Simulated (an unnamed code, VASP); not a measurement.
**Cross-check of Nb2NO2 between VASP and the unnamed code**

One calculation is typed for both programs; each brings its own data sets. How far apart do they land? Of the first pair: The structure shown is the start of the unnamed-code relaxation below; VASP solves that cell, so the two are compared at the walk's first step.

Method: plane waves, with VASP 6.6.1 beside it; PBEsol, in the unnamed code.

## (1) The structure

The cell holds 10 atoms: 2 N, 4 Nb and 4 O. Cell: a = 3.100 Å, b = 5.369 Å, c = 32.600 Å, α = 90.0°, β = 90.0°, γ = 90.0°. It derives from Nb2NO2. Vacuum lies along c.

## (2) the unnamed code: relaxation, PBEsol

The unnamed code runs on its PAW soft_1 files.

The two programs are compared at the cell with which this relaxation starts, whose forces are those of its first step.

File input.yaml:

```yaml
crystal:
  lattice:
    - [3.0996796169, 0.0, 0.0]
    - [1.0e-10, 5.3688025837, 0.0]
    - [0.0, 0.0, 32.6]
  atoms:
    - { symbol: "N", position: [0.5, 0.5, 0.3067484663] }
    - { symbol: "N", position: [0.0, 0.0, 0.3067484663] }
    - { symbol: Nb, position: [0.0, 0.3446769673, 0.3428978918] }
    - { symbol: Nb, position: [0.5, 0.8219896993, 0.3438501945] }
    - { symbol: Nb, position: [0.5, 0.1780103007, 0.269646738] }
    - { symbol: Nb, position: [1.0, 0.6553230327, 0.2705990407] }
    - { symbol: O, position: [0.5, 0.1623778329, 0.3738075006] }
    - { symbol: O, position: [1.0, 0.6709555004, 0.3785077872] }
    - { symbol: O, position: [0.0, 0.3290444996, 0.2349891453] }
    - { symbol: O, position: [0.5, 0.8376221671, 0.2396894319] }
  periodic: [true, true, false]
kpoints:
  mp_grid: { grid: [12, 8, 1] }
hamiltonian:
  xc: pbesol
  pseudopotentials: { kind: paw, paw: { folder: soft_1 }, xc_functional: pbe }
scf:
  occupations: { method: methfessel_paxton, width: 0.2 }
output:
  forces: true
  stress: true
  eigenvalues: true
  write_density: true
  write_potential: true
  elf: true
  volumetric_format: npy
relax:
  adjacent_minimum: "off"
  f_tol: 0.002
  max_steps: 120
  cell: { stress_2d_tol: 0.005 }
```

On the command line:

```bash
$ dft run input.yaml --threads 4 --pin off --max-ram 16384MiB --backend cpu --events-out ev --progress --plain --runs-dir out
```

Numbers of over 12 decimals in the logs are rounded to 6 here.

The program printed:

```text
Engine: dft, aarch64-unknown-linux-gnu
Pseudopotentials: kind: paw
Pseudopotential: N, paw, valence charge 5, recommended cutoff 420 eV (normal), soft_1/N.paw
Pseudopotential: Nb, paw, valence charge 13, recommended cutoff 420 eV (normal), soft_1/Nb.paw
Pseudopotential: O, paw, valence charge 6, recommended cutoff 420 eV (normal), soft_1/O.paw
Functional definition: PBEsol
  exchange = pbesol_x
  correlation = pbesol_c
Crystal: 10 atoms, lattice volume = 542.515 Å³
Basis set: ecut = 420 eV, 10599 PW (Γ), exchange–correlation on 48×72×450 points (8 copies of the dense FFT grid, shifted against one another)
Bands: 53, of which v1, the nominal top of the filled ones, is band 43 counted from 1 (42 counted from 0)
Symmetry: 4 space group operations
Space group: P2/m (ITA 10), of the structure as read, at distance tolerance 8.2e-5 Å
k-points: 35 of 96
Non-local potential: N, projectors of the file, l = 0: 2, l = 1: 2, l = 2: 1
Non-local potential: Nb, projectors of the file, l = 0: 3, l = 1: 2, l = 2: 2, l = 3: 1
Non-local potential: O, projectors of the file, l = 0: 2, l = 1: 2, l = 2: 1
PAW form: soft (Blöchl's): semilocal exchange-correlation on the pseudo side does not see the compensation charge
PAW frozen core: N, regenerated for the run's functional, and the local potential with it (the file was generated under x = pbe(κ = 0.804, μ = 0.219515), c = pbe(β = 0.066725))
PAW frozen core: Nb, regenerated for the run's functional, and the local potential with it (the file was generated under x = pbe(κ = 0.804, μ = 0.219515), c = pbe(β = 0.066725))
PAW frozen core: O, regenerated for the run's functional, and the local potential with it (the file was generated under x = pbe(κ = 0.804, μ = 0.219515), c = pbe(β = 0.066725))
PAW one-centre angular grid: N, 110 points (default); XC on 64 Gauss nodes
PAW one-centre angular grid: Nb, 590 points (default); XC on 64 Gauss nodes
PAW one-centre angular grid: O, 110 points (default); XC on 64 Gauss nodes
Initial density: superposition of atomic densities (neutral atoms: chi_scale 0, normalization atom)
Initial wavefunctions: pseudopotential atomic-orbital guess
Functional: x = pbesol(κ = 0.804, μ = 0.123457), c = pbesol(β = 0.046)
SCF iter   1: F=—  HF=-21007.791240 eV  |F-HF|=—  |Δ(HF+E_count)|=         —  Δρ=9.52e-2  dr2=5.94e1  ethr=3.10e-3  ⟨swp⟩=10.7  Hψ=12379  notcnv=0
preconditioner: auto → LDOS  [metal: Δε(μ)=0.007 eV  Ē_g=12.281 eV  σ=0.200 eV  W_gap=0.03  n_scr=54 (ndim 8)  ℏωp=11.7 eV  f_vac=0.761  D(μ)=3.07/eV (n_scr^D=10)  β→1.0]
SCF iter   2: F=—  HF=-21002.060867 eV  |F-HF|=—  |Δ(HF+E_count)|=    5.73e0  S|Δr|=    0.00e0  Δρ=1.09e-1  dr2=5.97e1  ethr=3.10e-3  ⟨swp⟩=7.1  Hψ=7310  notcnv=0  defer=43
SCF iter   3: F=—  HF=-20991.788629 eV  |F-HF|=—  |Δ(HF+E_count)|=    1.03e1  S|Δr|=    0.00e0  Δρ=1.46e-2  dr2=1.50e0  ethr=3.10e-3  ⟨swp⟩=5.6  Hψ=6692  notcnv=0  defer=35
SCF iter   4: F=—  HF=-20991.539818 eV  |F-HF|=—  |Δ(HF+E_count)|=   2.49e-1  S|Δr|=    0.00e0  Δρ=4.85e-3  dr2=1.94e-1  ethr=1.75e-3  ⟨swp⟩=3.3  Hψ=3918  notcnv=0  defer=41
SCF iter   5: F=—  HF=-20991.508089 eV  |F-HF|=—  |Δ(HF+E_count)|=   3.17e-2  S|Δr|=    0.00e0  Δρ=1.63e-3  dr2=1.53e-2  ethr=2.25e-4  ⟨swp⟩=3.4  Hψ=4241  notcnv=0  defer=41
SCF iter   6: F=—  HF=-20991.505932 eV  |F-HF|=—  |Δ(HF+E_count)|=   2.16e-3  S|Δr|=    0.00e0  Δρ=5.77e-4  dr2=1.88e-3  ethr=1.78e-5  ⟨swp⟩=3.6  Hψ=4198  notcnv=0  defer=41
SCF iter   7: F=—  HF=-20991.506006 eV  |F-HF|=—  |Δ(HF+E_count)|=   7.36e-5  S|Δr|=    0.00e0  Δρ=2.07e-4  dr2=2.43e-4  ethr=2.18e-6  ⟨swp⟩=3.4  Hψ=4244  notcnv=0  defer=41
SCF iter   8: F=—  HF=-20991.505993 eV  |F-HF|=—  |Δ(HF+E_count)|=   1.31e-5  S|Δr|=    0.00e0  Δρ=6.29e-5  dr2=2.35e-5  ethr=2.82e-7  ⟨swp⟩=3.6  Hψ=4188  notcnv=0  defer=41
SCF iter   9: F=—  HF=-20991.505849 eV  |F-HF|=—  |Δ(HF+E_count)|=   1.44e-4  S|Δr|=    0.00e0  Δρ=1.94e-5  dr2=1.69e-6  ethr=2.73e-8  ⟨swp⟩=3.4  Hψ=4271  notcnv=0  defer=41
iter 10 did not close the SCF: its close was put off until two iterations running show no level that it waits for move by more than its bar (scf_convergence_deferred on its scf_iter line)
SCF iter  10: F=-20991.505849 eV  HF=-20991.505849 eV  |F-HF|=1.27e-7  |Δ(HF+E_count)|=   3.92e-7  S|Δr|=    0.00e0  Δρ=4.79e-6  dr2=8.15e-8  ethr=1.16e-10  ⟨swp⟩=32.4  Hψ=28285  notcnv=0
iter 11 did not close the SCF: its close was put off until two iterations running show no level that it waits for move by more than its bar (scf_convergence_deferred on its scf_iter line)
SCF iter  11: F=-20991.505849 eV  HF=-20991.505849 eV  |F-HF|=7.75e-8  |Δ(HF+E_count)|=   8.51e-8  S|Δr|=    0.00e0  Δρ=1.10e-6  dr2=5.16e-9  ethr=9.48e-11  ⟨swp⟩=13.8  Hψ=19685  notcnv=0
[...]
SCF iter   6: F=—  HF=-20991.513244 eV  |F-HF|=—  |Δ(HF+E_count)|=  1.38e-10  S|Δr|=    0.00e0  Δρ=1.75e-8  dr2=1.84e-12  ethr=9.89e-14 (applied; sched 1.00e-12)  ⟨swp⟩=3.9  Hψ=4645  notcnv=0
SCF iter   7: F=-20991.513244 eV  HF=-20991.513244 eV  |F-HF|=4.37e-11  |Δ(HF+E_count)|=  4.37e-11  S|Δr|=    0.00e0  Δρ=4.98e-9  dr2=8.28e-14  ethr=1.00e-12  ⟨swp⟩=16.9  Hψ=12901  notcnv=0
SCF 12 converged in 7 iterations: F = -20991.513244 eV  dr2 = 8.28e-14
relax step  12: F+E_penalty+E_count = -20991.51324367 eV  Δ(F+E_penalty+E_count) = -1.146e-5 eV  max|allowed force component| = 1.264e-3 eV/Å  Δτ_max = 0.0000 Å  P = +0.000 N/m  Ω = 544.039 Å³  fix = [c, alpha, beta]  reactions: c -0.000 N/m; alpha -0.000 N/m/rad  stress off target by 1.14e-3 N/m on what of the cell is left free  SCF on the basis re-selected at this cell (its energy is not comparable with the rows above)  (7 SCF iters)
basis re-selected at this cell: Δ(F+E_penalty+E_count) = -1.146e-5 eV, ΔP = +0.000 N/m vs the last step (what re-selecting the basis moved, of the pressure what is left beyond the Pulay correction that the steps carried, after the strain that the cell walked since its last selection, with what the two solves' SCF thresholds leave and, on support functions, any second-order correction that the steps lacked; it is no m [...]
WARN: The output density's exchange-correlation potential varies sharply where the density is thin. Do not read a vacuum level from v_tot or v_xc, or from such a field of the output density. On a cell that repeats whose density bears no net charge and no dipole along the vacuum's axis use v_es (v_loc + v_h of the components); under efield.dipole_correction with no amplitude use v_es + v_field, which holds any externa [...]
SCF converged after 7 iterations
Stability not checked: this state was not tested for a lower state beside it, because cold or Methfessel-Paxton smearing, or corrected tetrahedra, fill the levels in a way that the test cannot read (fill_not_monotonic; see scf.lower_state_search)
Free energy (F): -20991.513244 eV
Harris-Foulkes:  -20991.513244 eV  (|F-HF|=4.37e-11)
Internal energy: -20991.511106 eV  (E = F + TS)
E sigma→0 (E₀):  -20991.512709 eV
Entropy (-TS):   -0.002138 eV (-0.214 meV/atom)
Fermi energy:    -5.535462 eV
--- Per-component energies (eV) ---
  E_band       = -2138.536215
  E_kinetic    = 2429.288873
  E_local      = -257891.225152  (includes V_loc(G=0)·N_el)
  E_nonlocal   = 656.179509
  E_hartree    = 127334.077411
  E_xc         = -1063.413492
  E_vxc        = -1318.786472  (∫ρ·V_xc dr)
  E_paw        = -12974.928557  (= ΣΔE_a)
  E_vpaw       = -682.152742  (= ΣTr[D̂ρ^β])
  E_aug_tail   = 0.004963  (compensation charges beyond the density's cutoff)
  E_ewald      = 120517.553152
  E_core_change = 0.952187  (= ΣΔE_core)
  E_smearing   = -0.002138  (= −TS)
  E_closure    = 0.000000  (closes the sum)
  Σ components = -20991.513244   (vs F -20991.513244, Δ=0.00e0)
--- Forces (eV/Å), atoms counted from 1 ---
  atom   1  N      0.00000000     0.00000000     0.00000000
  atom   2  N     -0.00000000     0.00000000     0.00000000
  atom   3  Nb    -0.00000000    -0.00004842    -0.00113648
  atom   4  Nb    -0.00000000    -0.00011289    -0.00126392
  atom   5  Nb     0.00000000     0.00011289     0.00126392
  atom   6  Nb     0.00000000     0.00004842     0.00113648
  atom   7  O      0.00000000     0.00001156     0.00039242
  atom   8  O      0.00000000     0.00008056     0.00017032
  atom   9  O     -0.00000000    -0.00008056    -0.00017032
  atom  10  O     -0.00000000    -0.00001156    -0.00039242
  max |Σ_I F_I| component: 2.71e-19 eV/Å
--- 2D stress c σ (N/m, compression-positive) ---
       -0.001115       0.000000      -0.000000
        0.000000       0.001138       0.000000
       -0.000000       0.000000      -0.000000
  P = ½ c Tr σ = 0.0000 N/m
--- Band table (eV; the first three rows and the last of 35) ---
  k-point 0: bands = [... 39 lower, -8.9591, -7.5905, -6.8620, -6.7319, -5.8404, -4.7481, -4.6108, -4.4551, ... 6 higher]
  k-point 1: bands = [... 39 lower, -9.0216, -7.5710, -6.6887, -6.6848, -5.8892, -4.7018, -4.5914, -4.3995, ... 6 higher]
  k-point 2: bands = [... 39 lower, -8.8837, -7.5230, -6.7615, -6.3358, -5.7948, -4.6070, -4.4883, -4.4586, ... 6 higher]
  k-point 34: bands = [... 39 lower, -9.2781, -7.8141, -7.2149, -4.7594, -4.6382, -4.1382, -3.9654, -3.8023, ... 6 higher]
--- Relaxed structure (10 steps of the walk, 9 accepted, 2 SCFs on fresh bases) ---
  F+E_penalty+E_count = -20991.51324367 eV   max|allowed force component| = 1.264e-3 eV/Å   (the final SCF, on the basis selected at the relaxed cell)
  cell:  # Å, volume = 544.0395 Å³
    - [3.108819, -2.8952629462167095e-11, 0]
    - [4.9993087543972503e-11, 5.368060, 0]
    - [0, 0, 32.6]
  atoms:
    - { symbol: N, position: [0.5, 0.500000, 0.30674846626] }
    - { symbol: N, position: [0, 0, 0.30674846626] }
    - { symbol: Nb, position: [-3.061402200212975e-19, 0.346103, 0.343249] }
    - { symbol: Nb, position: [0.500000, 0.821685, 0.343641] }
    - { symbol: Nb, position: [0.5, 0.178315, 0.269856] }
    - { symbol: Nb, position: [1.000000, 0.653897, 0.270248] }
    - { symbol: O, position: [0.5, 0.162327, 0.373459] }
    - { symbol: O, position: [1.0, 0.670011, 0.378289] }
    - { symbol: O, position: [-1.867673196300102e-19, 0.329989, 0.235208] }
    - { symbol: O, position: [0.500000, 0.837673, 0.240038] }
```

Wall time 6.6 min (4 threads of Arm Neoverse V1, shared host); peak memory 1.5 GiB.

[end of part 1 of 2]

[Lines on the potential files, build, host, timing and source positions are cut from VASP's logs without a mark.]

[Logs are printed without paths, hosts, clocks, repeated set-up lines and the standing remarks that a program may print on its own settings, such as how far it seeks lower states.]

[Hosts, paths, dates, database ids (printed as entryN), source tags and the programs' standing remarks are cut or masked in the printed files.]

[VASP runs that did not converge can be left out without a line of their own.]
